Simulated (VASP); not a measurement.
Method: r2SCAN meta-GGA, VASP's PBE PAW potentials (set 64) (plane waves; VASP).

Input for VASP

**INCAR**
```
SYSTEM = Sn
PREC = Accurate; ENCUT = 500; LREAL = .FALSE.
LASPH = .TRUE.
EDIFF = 1E-6; NELM = 100; ALGO = Normal
LMAXMIX = 4; LMIXTAU = .TRUE.
ISMEAR = 1; SIGMA = 0.1
METAGGA = R2SCAN
IBRION = 2; NSW = 40; ISIF = 3
EDIFFG = -0.02
LWAVE = .FALSE.; LCHARG = .FALSE.
```

**KPOINTS**
```
Automatic mesh
0
Gamma
10 10 10
0 0 0
```

POSCAR:
```
Sn
1.0
  0.0000000000   3.2823281962   3.2823281962
  3.2823281962   0.0000000000   3.2823281962
  3.2823281962   3.2823281962   0.0000000000
Sn
2
direct
  0.0000000000   0.0000000000   0.0000000000
  0.2500000000   0.2500000000   0.2500000000
```

POTCAR, in this order: Sn_d (PBE.64 set). Program: vasp_std.

Unless said otherwise, spin-orbit coupling is left out, though it shifts the bands of the heavy elements here.

Problem. Predict the energy per atom (σ→0), band gap (on the k-mesh).

Solution. 
```
Item                                                        Result
------------------------  ----------------------------------------
energy per atom (σ→0)                              -24.747 eV/atom
band gap (on the k-mesh)  none (metal, semimetal or under 0.01 eV)
```

### OSZICAR
```
...
DAV:  12    -0.494919286064E+02   -0.71246E-02   -0.24181E-03  1696   0.538E-01    0.307E-02
DAV:  13    -0.494925005184E+02   -0.57191E-03   -0.13639E-04  1894   0.106E-01    0.265E-02
DAV:  14    -0.494931669515E+02   -0.66643E-03   -0.33618E-04  1692   0.209E-01    0.658E-03
DAV:  15    -0.494931352979E+02    0.31654E-04   -0.38884E-05  1738   0.656E-02    0.373E-03
DAV:  16    -0.494931863853E+02   -0.51087E-04   -0.21195E-05  1692   0.409E-02    0.121E-03
DAV:  17    -0.494931911317E+02   -0.47464E-05   -0.12819E-06  1404   0.136E-02    0.152E-03
DAV:  18    -0.494931910955E+02    0.36243E-07   -0.46418E-08   856   0.312E-03
   1 F= -.49493191E+02 E0= -.49493209E+02  d E =-.494932E+02
```

The compound is Sn in the diamond structure, grey tin, stable below 13 °C. It was relaxed first.
